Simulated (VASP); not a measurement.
A cell of ZrSe₂ (1T layered) near equilibrium:

```
CELL_PARAMETERS angstrom
      1.90209    -3.29452     0.00000
      1.90209     3.29452     0.00000
      0.00000     0.00000     6.64440
ATOMIC_POSITIONS crystal
  Zr 0.00000 0.00000 0.00000
  Se 0.33333 0.66667 0.23783
  Se 0.66667 0.33333 0.76217
```

Computed with PBE GGA, VASP's PBE PAW potentials (set 64) (plane waves; VASP).

Without a dispersion term in the relaxation, distances and binding between the weakly bound layers, chains or molecules are unreliable, and so is what depends on them.

| run | ΔE (meV/atom) | σxx | σyy | σzz | largest shear component, with its sign (GPa) | gap (eV) |
|---|---|---|---|---|---|---|
| as it is | 0.0 | 0.12 | 0.12 | 0.16 | 0.00 | 0.39 |
| after one change | 0.5 | -0.72 | -0.72 | -0.33 | 0.00 | 0.43 |
Stress is in GPa, positive when the cell is compressed; gaps are those on the k-mesh, and 0.00 means metallic.

### Question
Which change was made?
(A) biaxial strain of +0.5 % in the xy plane
(B) shear strain γ_xy = -1.0 %
(C) isotropic strain of -1.5 %
(D) shear strain γ_xy = +4.0 % with the ions relaxed

### Answer
A, biaxial strain of +0.5 % in the xy plane

The compound is ZrSe2 in the 1T layered structure.
